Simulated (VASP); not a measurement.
# Ta9O2 in VASP: notebook

The runs below take Ta9O2 through core levels, with PBE, LDA.

Program: VASP 6.6.1. These are calculated values, not measurements. Logs are shortened: lines on timing, memory, paths and dates and some standing lists are left out, and cuts for length are marked.

## 1. The structure

The cell holds a slab with vacuum, 11 atoms: a = 2.875 Å, b = 2.875 Å, c = 32.781 Å, α = 90.00°, β = 90.00°, γ = 70.53°.

The cell was built by a generator and needn't be a form met in nature.

## 2. Core levels, PBE

File INCAR:

```
PREC = Accurate
ENCUT = 520
EDIFF = 1E-7
ISMEAR = 1
SIGMA = 0.1
LREAL = F
LASPH = T
NELM = 60
ALGO = Normal
ISIF = 2
LWAVE = F
LCHARG = F
GGA = PE
ICORELEVEL = 1
KPAR = 2
```

File KPOINTS:

```
regular mesh
0
Gamma
  12 12 1
```

File POSCAR:

```
Ta9O2                                   
1.0
    1.6600000000      2.3475945135      0.0000000000
   -1.6600000000      2.3475945135      0.0000000000
    0.0000000000      0.0000000000     32.7807561083
  Ta              O             
     9     2
Direct
     0.9518710659038492    0.9518710659038492    0.2131897662704275
     0.5041157774338547    0.5041157774338547    0.2856120188284683
     0.0177740939744293    0.0177740939744293    0.3568905801033738
     0.5163104386368104    0.5163104386368104    0.4284907424090983
     0.0157952250989270    0.0157952250989270    0.5000000000000000
     0.5163104386368104    0.5163104386368104    0.5715092575909014
     0.0177740939744293    0.0177740939744293    0.6431094198966264
     0.5041157774338547    0.5041157774338547    0.7143879811715320
     0.9518710659038492    0.9518710659038492    0.7868102337295723
     0.3320310115015911    0.3320310115015911    0.8196674836042425
     0.3320310115015911    0.3320310115015911    0.1803325163957577
```

Potentials or basis: VASP PAW PBE potentials, release 64 (Ta_pv, O).

Run with:

```bash
$ cat potpaw_PBE.64/Ta_pv/POTCAR potpaw_PBE.64/O/POTCAR > POTCAR
$ mpirun -np 2 vasp_std > vasp.out
```

OUTCAR:

```text
PREC = Accurate
   ENCUT = 520
   EDIFF = 1E-7
   ISMEAR = 1
   LREAL = F
   LASPH = T
   NELM = 60
   ISIF = 2
   GGA = PE

 ion  position               nearest neighbor table
   1  0.952  0.952  0.213-  11 2.06  11 2.06  11 2.08   2 2.91   2 2.91   2 3.17   2 3.52
   2  0.504  0.504  0.286-   3 2.87   3 2.87   1 2.91   1 2.91   1 3.17   3 3.27   3 3.36   1 3.52

   3  0.018  0.018  0.357-   2 2.87   2 2.87   4 2.87   4 2.87   2 3.27   4 3.31   4 3.32   2 3.36

   4  0.516  0.516  0.428-   5 2.87   5 2.87   3 2.87   3 2.87   3 3.31   5 3.32   5 3.32   3 3.32
[... 5 lines left out ...]
   7  0.018  0.018  0.643-   8 2.87   8 2.87   6 2.87   6 2.87   8 3.27   6 3.31   6 3.32   8 3.36

   8  0.504  0.504  0.714-   7 2.87   7 2.87   9 2.91   9 2.91   9 3.17   7 3.27   7 3.36   9 3.52

   9  0.952  0.952  0.787-  10 2.06  10 2.06  10 2.08   8 2.91   8 2.91   8 3.17   8 3.52
  10  0.332  0.332  0.820-   9 2.06   9 2.06   9 2.08
  11  0.332  0.332  0.180-   1 2.06   1 2.06   1 2.08

  LATTYP: Found a base centered orthorhombic cell.
 ALAT       =     3.3200000000
 B/A-ratio  =     1.4142135623
 C/A-ratio  =     9.8737217194

  Lattice vectors:

 A1 = (   1.6600000000,  -2.3475945135,   0.0000000000)
 A2 = (   1.6600000000,   2.3475945135,   0.0000000000)
 A3 = (   0.0000000000,   0.0000000000,  32.7807561083)

Analysis of symmetry for initial positions (statically):
=====================================================================
 Subroutine PRICEL returns:
 Original cell was already a primitive cell.

 Routine SETGRP: Setting up the symmetry group for a
 base centered orthorhombic supercell.

 Subroutine GETGRP returns: Found  4 space group operations
 (whereof  4 operations were pure point group operations)
 out of a pool of  8 trial point group operations.

The static configuration has the point symmetry C_2v.

Analysis of symmetry for dynamics (positions and initial velocities):
=====================================================================
 Subroutine PRICEL returns:
 Original cell was already a primitive cell.

 Routine SETGRP: Setting up the symmetry group for a
 base centered orthorhombic supercell.

 Subroutine GETGRP returns: Found  4 space group operations
 (whereof  4 operations were pure point group operations)
 out of a pool of  8 trial point group operations.

The dynamic configuration has the point symmetry C_2v.

 Subroutine INISYM returns: Found  4 space group operations
 (whereof  4 operations are pure point group operations),
 and found     1 'primitive' translations

----------------------------------------------------------------------------------------

                                     Primitive cell

  volume of cell :     255.4937

  direct lattice vectors                    reciprocal lattice vectors
     1.660000000  2.347594513  0.000000000     0.301204819  0.212983970  0.000000000
    -1.660000000  2.347594513  0.000000000    -0.301204819  0.212983970  0.000000000
     0.000000000  0.000000000 32.780756108     0.000000000  0.000000000  0.030505703

  length of vectors
     2.875204341  2.875204341 32.780756108     0.368899058  0.368899058  0.030505703

  position of ions in fractional coordinates (direct lattice)
     0.951871066  0.951871066  0.213189766
     0.504115777  0.504115777  0.285612019
     0.017774094  0.017774094  0.356890580
     0.516310439  0.516310439  0.428490742
     0.015795225  0.015795225  0.500000000
     0.516310439  0.516310439  0.571509258
     0.017774094  0.017774094  0.643109420
     0.504115777  0.504115777  0.714387981
     0.951871066  0.951871066  0.786810234
     0.332031012  0.332031012  0.819667484
     0.332031012  0.332031012  0.180332516

  ion indices of the primitive-cell ions
[... 67 lines left out ...]
   number of dos      NEDOS =    301   number of ions     NIONS =     11
   total plane-waves  NPLWV = 144000
   dimension x,y,z NGX =    24 NGY =   24 NGZ =  250
   dimension x,y,z NGXF=    48 NGYF=   48 NGZF=  500
   ions per type =               9   2
   NGX,Y,Z   is equivalent  to a cutoff of  13.88, 13.88, 12.68 a.u.
   NGXF,Y,Z  is equivalent  to a cutoff of  27.75, 27.75, 25.36 a.u.
 SYSTEM =  unknown system
   PREC   = accura    normal or accurate (medium, high low for compatibility)
   ISTART =      0    job   : 0-new  1-cont  2-samecut
   ICHARG =      2    charge: 1-file 2-atom 10-const
   ISPIN  =      1    spin polarized calculation?
   LNONCOLLINEAR =      F non collinear calculations
   LSORBIT =      F    spin-orbit coupling
   LASPH  =      T    aspherical Exc in radial PAW
   ENCUT  =  520.0 eV  38.22 Ry    6.18 a.u.   5.35  5.35 60.95*2*pi/ulx,y,z
   NELM   =     60;   NELMIN=  2; NELMDL= -5     # of ELM steps
   EDIFF  = 0.1E-06   stopping-criterion for ELM
   LREAL  =      F    real-space projection
   EDIFFG = 0.1E-05   stopping-criterion for IOM
   NSW    =      0    number of steps for IOM
   IBRION =     -1    ionic relax: 0-MD 1-quasi-New 2-CG
   NFREE  =      0    steps in history (QN), initial steepest desc. (CG)
   ISIF   =      2    stress and relaxation
   ISYM   =      2    0-nonsym 1-usesym 2-fastsym
   POTIM  = 0.5000    time-step for ionic-motion
   TEBEG  =    0.0;   TEEND  =   0.0 temperature during run
   PSTRESS=    0.0 pullay stress
   NELECT =     111.0000    total number of electrons
   NUPDOWN=      -1.0000    fix difference up-down
   EMIN   =  10.00;   EMAX   =-10.00  energy-range for DOS
   EFERMI =   0.00;   METHOD = LEGACY
   ISMEAR =     1;   SIGMA  =   0.10  broadening in eV -4-tet -1-fermi 0-gaus
   EFERMI_NEDOS =   21; number of points for ismear=-14 and -15
   IALGO  =     38    algorithm
   IMIX   =      4    mixing-type and parameters
     AMIX     =   0.40;   BMIX     =  1.00
     AMIX_MAG =   1.60;   BMIX_MAG =  1.00
  volume/ion in A,a.u.               =      23.23       156.74
  Fermi-wavevector in a.u.,A,eV,Ry     =   1.239907  2.343084 20.917180  1.537369
  Thomas-Fermi vector in A             =   2.374370
   LORBIT       =      0    0 simple, 1 ext, 2 COOP (PROOUT), +10 PAW based schemes
   GGA     = PE    functional components
   LHFCALC =     F    Hartree Fock is set to
   AEXX    =    0.0000 exact exchange contribution
   IVDW    =     0    specifies the selected vdW correction
   LEPSILON=     F    determine dielectric tensor
   LRPA    =     F    only Hartree local field effects (RPA)
 non-spin polarized calculation
 Methfessel and Paxton  Order N= 1 SIGMA  =   0.10
  energy-cutoff  :      520.00
  volume of cell :      255.49
 maximum number of plane-waves:      6938
 NGX is ok and might be reduce to    24
   NGX = 11   NGY = 11   NGZ =121

 number of electron     110.9999993 magnetization

 Free energy of the ion-electron system (eV)
  ---------------------------------------------------
  ext. energy  EPLUGINS =         0.00000000
  ---------------------------------------------------
  free energy    TOTEN  =      -122.76987921 eV

  energy without entropy =     -122.77313668  energy(sigma->0) =     -122.77096503

 the core state eigenenergies are
   1-  1s -67336.0231  2s -11561.8070  2p -10128.9823  3s  -2643.3567  3p  -2217.3988
       3d  -1721.1313  4s   -533.4419  4p   -393.7622  4d   -215.1573  4f    -17.8058
       5s    -66.0449
   2-  1s -67335.1789  2s -11560.9299  2p -10128.1078  3s  -2642.4678  3p  -2216.5102
       3d  -1720.2424  4s   -532.5376  4p   -392.8562  4d   -214.2484  4f    -16.8883
       5s    -65.0993
   3-  1s -67335.1003  2s -11560.8422  2p -10128.0207  3s  -2642.3784  3p  -2216.4208
       3d  -1720.1527  4s   -532.4458  4p   -392.7640  4d   -214.1556  4f    -16.7949
       5s    -65.0041
   4-  1s -67335.0821  2s -11560.8222  2p -10128.0009  3s  -2642.3577  3p  -2216.4001
       3d  -1720.1320  4s   -532.4241  4p   -392.7422  4d   -214.1335  4f    -16.7724
       5s    -64.9799
   5-  1s -67335.0826  2s -11560.8239  2p -10128.0025  3s  -2642.3597  3p  -2216.4021
       3d  -1720.1340  4s   -532.4265  4p   -392.7447  4d   -214.1361  4f    -16.7751
       5s    -64.9832
   6-  1s -67335.0821  2s -11560.8222  2p -10128.0009  3s  -2642.3577  3p  -2216.4001
       3d  -1720.1320  4s   -532.4241  4p   -392.7422  4d   -214.1335  4f    -16.7724
       5s    -64.9799
   7-  1s -67335.1003  2s -11560.8422  2p -10128.0207  3s  -2642.3784  3p  -2216.4208
       3d  -1720.1527  4s   -532.4458  4p   -392.7640  4d   -214.1556  4f    -16.7949
       5s    -65.0041
   8-  1s -67335.1789  2s -11560.9299  2p -10128.1078  3s  -2642.4678  3p  -2216.5102
       3d  -1720.2424  4s   -532.5376  4p   -392.8562  4d   -214.2484  4f    -16.8883
       5s    -65.0993
   9-  1s -67336.0231  2s -11561.8070  2p -10128.9823  3s  -2643.3567  3p  -2217.3988
       3d  -1721.1313  4s   -533.4419  4p   -393.7622  4d   -215.1573  4f    -17.8058
       5s    -66.0449
  10-  1s   -504.6997
  11-  1s   -504.6997

 E-fermi :   2.0872     XC(G=0):  -9.0430

 val. band max:        2.0856760159   @ k =  -0.0833   0.0833   0.0000
 cond. band min:       2.0882835280   @ k =   0.2500   0.1667   0.0000
 fundamental gap:      0.0026075120
 Fermi energy:         2.0871678968

 k-point     1 :       0.0000    0.0000    0.0000
  band No.  band energies     occupation
      1     -32.7481      2.00000
      2     -32.7481      2.00000
      3     -32.3204      2.00000
      4     -32.3204      2.00000
      5     -32.1016      2.00000
      6     -32.0991      2.00000
[... 252 lines left out ...]
     52       1.5417      2.00000
     53       1.5551      2.00000

------------------------ aborting loop because EDIFF is reached ----------------------------------------

  FORCE on cell =-STRESS in cart. coord.  units (eV):
  Direction    XX          YY          ZZ          XY          YZ          ZX
  --------------------------------------------------------------------------------------
  -------------------------------------------------------------------------------------
  Total        0.7840253      7.6375748      0.2131034      0.0000000      0.0000000      0.0000000
  in kB        4.9165510     47.8945307      1.3363519      0.0000000      0.0000000      0.0000000
  external PRESSURE =      18.0491445 kB  Pullay stress =       0.0000000 kB

 VOLUME and BASIS-vectors are now :
 -----------------------------------------------------------------------------
  energy-cutoff  :      520.00
  volume of cell :      255.49
      direct lattice vectors                 reciprocal lattice vectors
     1.660000000  2.347594513  0.000000000     0.301204819  0.212983970  0.000000000
    -1.660000000  2.347594513  0.000000000    -0.301204819  0.212983970  0.000000000
     0.000000000  0.000000000 32.780756108     0.000000000  0.000000000  0.030505703

 POSITION                                       TOTAL-FORCE (eV/Angst)
 -----------------------------------------------------------------------------------
      0.00000      4.46921      6.98852         0.000000     -0.002471     -0.013425
      0.00000      2.36692      9.36258         0.000000     -0.003556      0.016087
      0.00000      0.08345     11.69914         0.000000      0.003665     -0.008202
      0.00000      2.42418     14.04625         0.000000      0.011901     -0.001988
      0.00000      0.07416     16.39038         0.000000     -0.000066     -0.000000
      0.00000      2.42418     18.73451         0.000000      0.011901      0.001988
      0.00000      0.08345     21.08161         0.000000      0.003665      0.008202
      0.00000      2.36692     23.41818         0.000000     -0.003556     -0.016087
      0.00000      4.46921     25.79223         0.000000     -0.002471      0.013425
      0.00000      1.55895     26.86932         0.000000     -0.009505      0.009695
      0.00000      1.55895      5.91144         0.000000     -0.009505     -0.009695
 -----------------------------------------------------------------------------------
    total drift:                                0.000000     -0.001234     -0.000000

  FREE ENERGIE OF THE ION-ELECTRON SYSTEM (eV)
  ---------------------------------------------------
  free  energy   TOTEN  =      -122.7698792074 eV

  energy  without entropy=     -122.7731366817  energy(sigma->0) =     -122.77096503
```

Run time: 12 min. Hardware: 2 MPI ranks of Intel Xeon Platinum 8559C (Emerald Rapids), shared host; peak memory 0.69 GiB.

Results:

| Quantity | Value |
| --- | --- |
| Free energy | -122.7699 eV |
| Largest force | 0.016 eV/Å |
| Band gap on the k mesh | none (metal or under the smearing width) |

Forces in eV/Å, atoms in the order of the input:
```
Ta   0.000 -0.002 -0.013
Ta   0.000 -0.004  0.016
Ta   0.000  0.004 -0.008
Ta   0.000  0.012 -0.002
Ta   0.000  0.000  0.000
Ta   0.000  0.012  0.002
Ta   0.000  0.004  0.008
Ta   0.000 -0.004 -0.016
Ta   0.000 -0.002  0.013
O    0.000 -0.010  0.010
O    0.000 -0.010 -0.010
```

Core levels (eV, on the scale of the bands):
```csv
atom,levels
1 Ta,"1s -67336.0, 2s -11561.8, 2p -10129.0, 3s -2643.4, 3p -2217.4, 3d -1721.1, 4s -533.4, 4p -393.8, 4d -215.2, 4f -17.8, 5s -66.0"
2 Ta,"1s -67335.2, 2s -11560.9, 2p -10128.1, 3s -2642.5, 3p -2216.5, 3d -1720.2, 4s -532.5, 4p -392.9, 4d -214.2, 4f -16.9, 5s -65.1"
3 Ta,"1s -67335.1, 2s -11560.8, 2p -10128.0, 3s -2642.4, 3p -2216.4, 3d -1720.2, 4s -532.4, 4p -392.8, 4d -214.2, 4f -16.8, 5s -65.0"
4 Ta,"1s -67335.1, 2s -11560.8, 2p -10128.0, 3s -2642.4, 3p -2216.4, 3d -1720.1, 4s -532.4, 4p -392.7, 4d -214.1, 4f -16.8, 5s -65.0"
5 Ta,"1s -67335.1, 2s -11560.8, 2p -10128.0, 3s -2642.4, 3p -2216.4, 3d -1720.1, 4s -532.4, 4p -392.7, 4d -214.1, 4f -16.8, 5s -65.0"
6 Ta,"1s -67335.1, 2s -11560.8, 2p -10128.0, 3s -2642.4, 3p -2216.4, 3d -1720.1, 4s -532.4, 4p -392.7, 4d -214.1, 4f -16.8, 5s -65.0"
```

Caveat: an odd number of electrons without spin polarisation forces a metal; a magnetic or distorted state may lie lower. The run has no spin-orbit coupling, so splittings on Ta are missing.

[end of part 1 of 2]
